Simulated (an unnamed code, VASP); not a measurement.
# Cross-check of MoS2 between VASP and the unnamed code

Wanted: the spread between two codes on one cell, functional and k mesh. The cell is taken from a series of runs on this material, whose earlier steps may have relaxed, scaled, displaced or heated it; both programs get it as it stands.

Main program and level: unnamed code; plane waves, with VASP 6.6.1 beside it; PBEsol.

## Step 1: The starting structure

The cell holds 3 atoms: 1 Mo and 2 S. Cell: a = 3.113 Å, b = 3.113 Å, c = 29.504 Å, α = 90.0°, β = 90.0°, γ = 120.0°. It derives from MoS2. Vacuum lies along c.

## Step 2: VASP: zone-centre phonons, PBEsol

Second derivatives magnify differences that forces hide, and they need a tight electronic threshold.

Lines of VASP's logs that name or quote its potential files are left out.

Contents of INCAR:

```
SYSTEM = MoS2
PREC = Accurate
ENCUT = 500
EDIFF = 1E-08
NELM = 120
ISMEAR = 1
SIGMA = 0.2
LREAL = .FALSE.
ALGO = Normal
GGA = PS
NBANDS = 19
LASPH = .TRUE.
LORBIT = 11
LWAVE = .FALSE.
LCHARG = .FALSE.
ISIF = 2
IBRION = 8
GGA_COMPAT = .FALSE.
NELMDL = -8
KPAR = 2
```

Contents of POSCAR:

```
MoS2
1.0
    3.1127453568      0.0000000000      0.0000000000
   -1.5563726784      2.6957165545      0.0000000000
    0.0000000000      0.0000000000     29.5040000000
Mo S
1 2
Direct
    0.0000000000      0.0000000000      0.3389370933
    0.3333333333      0.6666666667      0.3933579843
    0.6666666667      0.3333333333      0.2845162023
```

Contents of KPOINTS:

```
Automatic mesh
0
Gamma
18 18 1
0 0 0
```

The projector-augmented-wave data sets are Mo_sv and S (PBE family, release 64).

Launch:

```bash
$ mpirun -np 2 vasp_std
```

Numbers of over 12 decimals in the logs are rounded to 6 here.

Output:

```text
[banner, memory and clock lines left out]
running    2 mpi-ranks, on    1 nodes
 distrk:  each k-point on    1 cores,    2 groups
 distr:  one band on    1 cores,    1 groups

 POSCAR found type information on POSCAR MoS
 POSCAR found :  2 types and       3 ions
|                                                                             |
|               ----> ADVICE to this user running VASP <----                  |
|                                                                             |
|     You enforced a specific xc type in the INCAR file but a different       |
|     [... a line on the potential file left out ...]
|     I HOPE YOU KNOW WHAT YOU ARE DOING!                                     |
|                                                                             |

 LDA part: xc-table for (Slater+PW92), standard interpolation
 POSCAR, INCAR and KPOINTS ok, starting setup
 FFT: planning ... GRIDC
 FFT: planning ... GRID_SOFT
 FFT: planning ... GRID
 WAVECAR not read
 entering main loop
       N       E                     dE             d eps       ncg     rms          rms(c)
DAV:   1     0.146546601238E+03    0.14655E+03   -0.12741E+04  1998   0.998E+02
DAV:   2    -0.117437667369E+02   -0.15829E+03   -0.15501E+03  2017   0.214E+02
DAV:   3    -0.239140060655E+02   -0.12170E+02   -0.12092E+02  1909   0.554E+01
DAV:   4    -0.240805491528E+02   -0.16654E+00   -0.16574E+00  1893   0.696E+00
DAV:   5    -0.240840439144E+02   -0.34948E-02   -0.34941E-02  1914   0.992E-01
DAV:   6    -0.240841715610E+02   -0.12765E-03   -0.12764E-03  1921   0.172E-01
DAV:   7    -0.240841776394E+02   -0.60784E-05   -0.60781E-05  1945   0.335E-02
DAV:   8    -0.240841779778E+02   -0.33840E-06   -0.33835E-06  1935   0.735E-03    0.250E+01
DAV:   9    -0.231595827522E+02    0.92460E+00   -0.14469E+01  1462   0.214E+01    0.948E+00
DAV:  10    -0.230793716379E+02    0.80211E-01   -0.11592E+01  1483   0.175E+01    0.715E+00
DAV:  11    -0.225727593045E+02    0.50661E+00   -0.27675E+00  1477   0.885E+00    0.176E+00
DAV:  12    -0.225792495058E+02   -0.64902E-02   -0.91990E-02  1688   0.181E+00    0.100E+00
DAV:  13    -0.225710964427E+02    0.81531E-02   -0.45180E-02  1580   0.120E+00    0.177E-01
DAV:  14    -0.225708617869E+02    0.23466E-03   -0.15036E-03  1692   0.242E-01    0.710E-02
[...]
DAV:  23    -0.225712007985E+02   -0.12284E-04   -0.50253E-07  1623   0.258E-03    0.365E-04
DAV:  24    -0.225712045604E+02   -0.37619E-05   -0.72526E-08  1706   0.822E-04    0.277E-04
DAV:  25    -0.225712067020E+02   -0.21416E-05   -0.41759E-08  1444   0.514E-04    0.968E-05
DAV:  26    -0.225712073449E+02   -0.64289E-06   -0.47509E-09  1437   0.197E-04    0.540E-05
DAV:  27    -0.225712076224E+02   -0.27756E-06   -0.16420E-09  1202   0.179E-04    0.433E-05
DAV:  28    -0.225712076644E+02   -0.41939E-07    0.48801E-10  1160   0.533E-05    0.376E-05
DAV:  29    -0.225712076793E+02   -0.14992E-07    0.56855E-10   964   0.374E-05    0.866E-06
DAV:  30    -0.225712076832E+02   -0.38481E-08    0.63614E-10   937   0.244E-05
   1 F= -.22571208E+02 E0= -.22571789E+02  d E =0.174438E-02
 Linear response reoptimize wavefunctions to high precision
DAV:   1    -0.225712076846E+02   -0.14029E-08    0.66086E-10  1060   0.957E-06
DAV:   2    -0.225712076846E+02    0.72760E-11    0.66841E-10   931   0.336E-06
 Linear response DOF=           4
 Linear response progress:
  Degree of freedom:   1/  4
       N       E                     dE             d eps       ncg     rms          rms(c)
RMM:   1    -0.768896242405E+00   -0.76890E+00    0.35890E+00  3735   0.205E+01
RMM:   2    -0.565570346449E+00    0.20333E+00   -0.27914E-01  5203   0.367E+00    0.136E-01
RMM:   3    -0.565080782866E+00    0.48956E-03   -0.62997E-03  6895   0.507E-01    0.705E-02
RMM:   4    -0.564084646994E+00    0.99614E-03   -0.67817E-04  7583   0.165E-01    0.263E-02
RMM:   5    -0.563887242717E+00    0.19740E-03   -0.11295E-04  8021   0.528E-02    0.693E-03
RMM:   6    -0.563921043386E+00   -0.33801E-04   -0.18847E-05  7474   0.183E-02    0.356E-03
RMM:   7    -0.563935919719E+00   -0.14876E-04   -0.12675E-05  7429   0.838E-03    0.155E-03
RMM:   8    -0.563960285493E+00   -0.24366E-04   -0.83450E-06  7083   0.450E-03    0.515E-04
RMM:   9    -0.563956991379E+00    0.32941E-05   -0.45439E-06  7487   0.209E-03    0.117E-04
RMM:  10    -0.563958361198E+00   -0.13698E-05   -0.30258E-06  8095   0.105E-03    0.640E-05
RMM:  11    -0.563960049675E+00   -0.16885E-05   -0.20411E-06  7468   0.608E-04    0.137E-05
RMM:  12    -0.563960188776E+00   -0.13910E-06   -0.15229E-06  8460   0.323E-04    0.135E-05
RMM:  13    -0.563960433187E+00   -0.24441E-06   -0.90672E-07  7885   0.189E-04    0.855E-06
RMM:  14    -0.563960763025E+00   -0.32984E-06   -0.80922E-07  7539   0.123E-04    0.213E-06
RMM:  15    -0.563960710207E+00    0.52818E-07   -0.79342E-07  7435   0.705E-05    0.372E-06
RMM:  16    -0.563960758982E+00   -0.48775E-07   -0.24369E-07  7685   0.470E-05    0.158E-06
RMM:  17    -0.563960794229E+00   -0.35246E-07   -0.12487E-07  8098   0.300E-05    0.857E-07
RMM:  18    -0.563960814841E+00   -0.20613E-07   -0.43962E-08  7839   0.207E-05    0.331E-07
RMM:  19    -0.563960826002E+00   -0.11160E-07   -0.30865E-08  6767   0.148E-05    0.264E-07
RMM:  20    -0.563960834593E+00   -0.85909E-08   -0.31673E-08  6231   0.118E-05    0.886E-08
 first order change of Fermi-energy   0.21328E-03
 force on displaced ion       1 direction 1 :  -8.188   0.000   0.000
 Linear response progress:
  Degree of freedom:   2/  4
       N       E                     dE             d eps       ncg     rms          rms(c)
RMM:   1    -0.962821876555E+00   -0.96282E+00    0.43592E+00  1511   0.212E+01
RMM:   2    -0.767125668422E+00    0.19570E+00   -0.29102E-01  2152   0.356E+00    0.197E-01
RMM:   3    -0.766045804677E+00    0.10799E-02   -0.82852E-03  2726   0.554E-01    0.125E-01
RMM:   4    -0.764971845793E+00    0.10740E-02   -0.10462E-03  3162   0.185E-01    0.697E-02
RMM:   5    -0.764546505684E+00    0.42534E-03   -0.12470E-04  3198   0.599E-02    0.108E-02
RMM:   6    -0.764625651500E+00   -0.79146E-04   -0.35463E-05  2980   0.239E-02    0.520E-03
RMM:   7    -0.764644644381E+00   -0.18993E-04   -0.98096E-06  2803   0.102E-02    0.187E-03
RMM:   8    -0.764659279400E+00   -0.14635E-04   -0.25824E-07  2944   0.485E-03    0.113E-03
RMM:   9    -0.764670076433E+00   -0.10797E-04   -0.15192E-06  2850   0.274E-03    0.629E-04
RMM:  10    -0.764669247502E+00    0.82893E-06   -0.73396E-07  2769   0.138E-03    0.230E-04
RMM:  11    -0.764670404953E+00   -0.11575E-05   -0.13023E-06  2801   0.862E-04    0.115E-04
RMM:  12    -0.764670528060E+00   -0.12311E-06   -0.50014E-07  2983   0.552E-04    0.701E-05
RMM:  13    -0.764669732942E+00    0.79512E-06   -0.54316E-07  2599   0.465E-04    0.534E-05
RMM:  14    -0.764670377834E+00   -0.64489E-06   -0.89771E-08  2840   0.266E-04    0.288E-05
RMM:  15    -0.764670625806E+00   -0.24797E-06    0.46283E-08  3107   0.169E-04    0.130E-05
RMM:  16    -0.764670634120E+00   -0.83140E-08   -0.16008E-08  2876   0.107E-04    0.798E-06
 first order change of Fermi-energy  -0.24113E-02
 force on displaced ion       1 direction 3 :  -0.000   0.000 -22.892
 Linear response progress:
  Degree of freedom:   3/  4
       N       E                     dE             d eps       ncg     rms          rms(c)
RMM:   1    -0.103114535739E+00   -0.10311E+00   -0.12433E-01 15423   0.175E+00
RMM:   2    -0.899552848085E-01    0.13159E-01   -0.11780E-02 10486   0.551E-01    0.116E-01
RMM:   3    -0.903544547559E-01   -0.39917E-03   -0.55802E-04 10461   0.124E-01    0.647E-02
RMM:   4    -0.906395848623E-01   -0.28513E-03   -0.10411E-04 10688   0.519E-02    0.128E-02
RMM:   5    -0.906173555258E-01    0.22229E-04   -0.34777E-06 11265   0.120E-02    0.562E-03
RMM:   6    -0.905973112276E-01    0.20044E-04    0.62012E-07 11150   0.407E-03    0.201E-03
RMM:   7    -0.906073915632E-01   -0.10080E-04   -0.40382E-07 10520   0.161E-03    0.764E-04
RMM:   8    -0.906082046177E-01   -0.81305E-06   -0.76772E-08 10894   0.626E-04    0.289E-04
RMM:   9    -0.906078013118E-01    0.40331E-06   -0.77996E-09 11880   0.170E-04    0.105E-04
RMM:  10    -0.906073946422E-01    0.40667E-06   -0.30532E-08 11008   0.705E-05    0.205E-05
RMM:  11    -0.906073993791E-01   -0.47368E-08   -0.32451E-08 12144   0.309E-05    0.495E-06
 first order change of Fermi-energy   0.14746E-03
 force on displaced ion       2 direction 1 :  -6.179   0.001  -0.001
 Linear response progress:
  Degree of freedom:   4/  4
       N       E                     dE             d eps       ncg     rms          rms(c)
RMM:   1    -0.177515075706E+00   -0.17752E+00   -0.12663E-01  3519   0.188E+00
RMM:   2    -0.159553660918E+00    0.17961E-01   -0.14828E-02  2347   0.623E-01    0.365E-01
RMM:   3    -0.159726253456E+00   -0.17259E-03   -0.93558E-04  2262   0.173E-01    0.252E-01
RMM:   4    -0.160157969671E+00   -0.43172E-03   -0.63256E-04  2190   0.144E-01    0.838E-02
RMM:   5    -0.159912101550E+00    0.24587E-03   -0.32676E-04  2183   0.107E-01    0.361E-02
RMM:   6    -0.159927665905E+00   -0.15564E-04   -0.19778E-05  2318   0.264E-02    0.844E-03
RMM:   7    -0.159923201759E+00    0.44641E-05   -0.14780E-06  2511   0.733E-03    0.414E-03
RMM:   8    -0.159923283774E+00   -0.82015E-07   -0.12876E-07  2467   0.157E-03    0.202E-03
RMM:   9    -0.159925778070E+00   -0.24943E-05   -0.23232E-08  2429   0.770E-04    0.797E-04
RMM:  10    -0.159926930285E+00   -0.11522E-05   -0.72575E-09  2508   0.336E-04    0.197E-04
RMM:  11    -0.159926766518E+00    0.16377E-06    0.30641E-08  2369   0.172E-04    0.283E-05
RMM:  12    -0.159926962768E+00   -0.19625E-06    0.10453E-08  2554   0.536E-05    0.191E-05
RMM:  13    -0.159927436714E+00   -0.47395E-06    0.28778E-08  2530   0.745E-05    0.266E-05
RMM:  14    -0.159927486403E+00   -0.49688E-07    0.58329E-08  2470   0.298E-05    0.136E-05
RMM:  15    -0.159927675711E+00   -0.18931E-06   -0.22050E-08  2689   0.632E-05    0.771E-06
RMM:  16    -0.159927696244E+00   -0.20533E-07   -0.47520E-08  2494   0.174E-05    0.416E-06
RMM:  17    -0.159927690721E+00    0.55226E-08   -0.13359E-08  2456   0.126E-05    0.202E-06
 first order change of Fermi-energy  -0.56071E+00
 force on displaced ion       2 direction 3 :   0.000   0.000 -13.498
 Linear response finished
```

Parts of OUTCAR (step 2):

```text
ion  position               nearest neighbor table
   1  0.000  0.000  0.339-   3 2.41   2 2.41   3 2.41   2 2.41   3 2.41   2 2.41
   2  0.333  0.667  0.393-   1 2.41   1 2.41   1 2.41
   3  0.667  0.333  0.285-   1 2.41   1 2.41   1 2.41

  LATTYP: Found a hexagonal cell.
 ALAT       =     3.1127453568
 C/A-ratio  =     9.4784496058

 Subroutine GETGRP returns: Found 12 space group operations
 (whereof  6 operations were pure point group operations)

The static configuration has the point symmetry C_3v.
 The point group associated with its full space group is D_3d.

 Found     37 irreducible k-points:

   k-points           NKPTS =     37   k-points in BZ     NKDIM =     37   number of bands    NBANDS=     19

   dimension x,y,z NGX =    24 NGY =   24 NGZ =  216
   dimension x,y,z NGXF=    48 NGYF=   48 NGZF=  432

   ENCUT  =  500.0 eV  36.75 Ry    6.06 a.u.   5.68  5.68 53.79*2*pi/ulx,y,z

   NELECT =      26.0000    total number of electrons

 k-points in reciprocal lattice and weights: Automatic mesh
   0.00000000  0.00000000  0.00000000       0.003
   0.05555556  0.00000000  0.00000000       0.019
   0.11111111  0.00000000  0.00000000       0.019
   0.16666667  0.00000000  0.00000000       0.019
   0.22222222 -0.00000000  0.00000000       0.019
   0.27777778 -0.00000000  0.00000000       0.019
   0.33333333  0.00000000  0.00000000       0.019
   0.38888889 -0.00000000  0.00000000       0.019
   0.44444444 -0.00000000  0.00000000       0.019
[...]
0.33333333  0.27777778  0.00000000       0.037
   0.33333333  0.33333333  0.00000000       0.006

 average (electrostatic) potential at core
       1 -84.5269       2 -94.4993       3 -94.4993

  Total        0.0044623      0.0044623     -0.0132046     -0.0000000     -0.0000000     -0.0000000
  in kB        0.0288785      0.0288785     -0.0854548     -0.0000000     -0.0000000     -0.0000000
  external PRESSURE =      -0.0092326 kB  Pullay stress =       0.0000000 kB

  energy-cutoff  :      500.00
  volume of cell :      247.57
      direct lattice vectors                 reciprocal lattice vectors
     3.112745357  0.000000000  0.000000000     0.321259816  0.185479441  0.000000000
    -1.556372678  2.695716555  0.000000000     0.000000000  0.370958882  0.000000000
     0.000000000  0.000000000 29.504000000     0.000000000  0.000000000  0.033893709

 POSITION                                       TOTAL-FORCE (eV/Angst)
 -----------------------------------------------------------------------------------
      0.00000      0.00000     10.00000        -0.000000      0.000000      0.000000
     -0.00000      1.79714     11.60563         0.000000      0.000000      0.003066
      1.55637      0.89857      8.39437        -0.000000     -0.000000     -0.003066
 -----------------------------------------------------------------------------------
    total drift:                               -0.000000     -0.000000      0.000020

 Eigenvectors and eigenvalues of the dynamical matrix
 ----------------------------------------------------

   1 f  =   12.050947 THz    75.718333 2PiTHz  401.976323 cm-1    49.838690 meV
             X         Y         Z           dx          dy          dz
      0.000000  0.000000 10.000000    -0.000000    0.000000   -0.633687
     -0.000000  1.797144 11.605634    -0.000000    0.000000    0.547010
      1.556373  0.898572  8.394366     0.000000   -0.000000    0.547010

   2 f  =   10.901530 THz    68.496333 2PiTHz  363.635896 cm-1    45.085085 meV
             X         Y         Z           dx          dy          dz
      0.000000  0.000000 10.000000    -0.000000    0.000000    0.000000
     -0.000000  1.797144 11.605634    -0.000000    0.000000    0.707107
      1.556373  0.898572  8.394366     0.000000   -0.000000   -0.707107

   3 f  =    7.947236 THz    49.933955 2PiTHz  265.091250 cm-1    32.867111 meV
             X         Y         Z           dx          dy          dz
      0.000000  0.000000 10.000000    -0.000000   -0.000000    0.000000
     -0.000000  1.797144 11.605634    -0.707107   -0.000008   -0.000000
      1.556373  0.898572  8.394366     0.707107    0.000008    0.000000

   4 f  =    7.947236 THz    49.933955 2PiTHz  265.091250 cm-1    32.867111 meV
             X         Y         Z           dx          dy          dz
      0.000000  0.000000 10.000000    -0.000000   -0.000000   -0.000000
     -0.000000  1.797144 11.605634    -0.000008    0.707107   -0.000000
      1.556373  0.898572  8.394366     0.000008   -0.707107   -0.000000

   5 f  =    7.203909 THz    45.263495 2PiTHz  240.296540 cm-1    29.792960 meV
             X         Y         Z           dx          dy          dz
      0.000000  0.000000 10.000000     0.633970   -0.000033   -0.000000
     -0.000000  1.797144 11.605634    -0.546847    0.000028    0.000000
      1.556373  0.898572  8.394366    -0.546847    0.000028   -0.000000

   6 f  =    7.203909 THz    45.263495 2PiTHz  240.296540 cm-1    29.792960 meV
             X         Y         Z           dx          dy          dz
      0.000000  0.000000 10.000000     0.000033    0.633970   -0.000000
     -0.000000  1.797144 11.605634    -0.000028   -0.546847   -0.000000
      1.556373  0.898572  8.394366    -0.000028   -0.546847   -0.000000

   7 f/i=    0.009355 THz     0.058777 2PiTHz    0.312036 cm-1     0.038688 meV
             X         Y         Z           dx          dy          dz
      0.000000  0.000000 10.000000     0.309914    0.708545    0.000000
     -0.000000  1.797144 11.605634     0.179644    0.410715    0.000000
      1.556373  0.898572  8.394366     0.179644    0.410715    0.000000

   8 f/i=    0.009355 THz     0.058777 2PiTHz    0.312036 cm-1     0.038688 meV
             X         Y         Z           dx          dy          dz
      0.000000  0.000000 10.000000    -0.708545    0.309914    0.000000
     -0.000000  1.797144 11.605634    -0.410715    0.179644    0.000000
      1.556373  0.898572  8.394366    -0.410715    0.179644    0.000000

   9 f/i=    0.011242 THz     0.070635 2PiTHz    0.374992 cm-1     0.046493 meV
             X         Y         Z           dx          dy          dz
      0.000000  0.000000 10.000000    -0.000000   -0.000000    0.773590
     -0.000000  1.797144 11.605634    -0.000000   -0.000000    0.448084
      1.556373  0.898572  8.394366    -0.000000   -0.000000    0.448084

 ELASTIC MODULI CONTR FROM IONIC RELAXATION (kBar)
 Direction    XX          YY          ZZ          XY          YZ          ZX
 --------------------------------------------------------------------------------
 XX        -191.6924   -105.1107   -278.5368      0.0000    112.0217     -0.0000
 YY        -105.1107   -191.6924   -278.5368     -0.0000   -112.0217      0.0000
 ZZ        -278.5368   -278.5368   -522.7895      0.0000      0.0000     -0.0000
 XY           0.0000     -0.0000      0.0000    -43.2908     -0.0000    101.4896
 YZ         112.0217   -112.0217      0.0000     -0.0000   -289.8731      0.0000
 ZX          -0.0000      0.0000     -0.0000    101.4896      0.0000   -237.9286
 --------------------------------------------------------------------------------
```

[end of part 1 of 2]

[Lines on the potential files, build, host, timing and source positions are cut from VASP's logs without a mark.]

[Logs are printed without paths, hosts, clocks, repeated set-up lines and the standing remarks that a program may print on its own settings, such as how far it seeks lower states.]

[Hosts, paths, dates, database ids (printed as entryN), source tags and the programs' standing remarks are cut or masked in the printed files.]

[VASP runs that did not converge can be left out without a line of their own.]
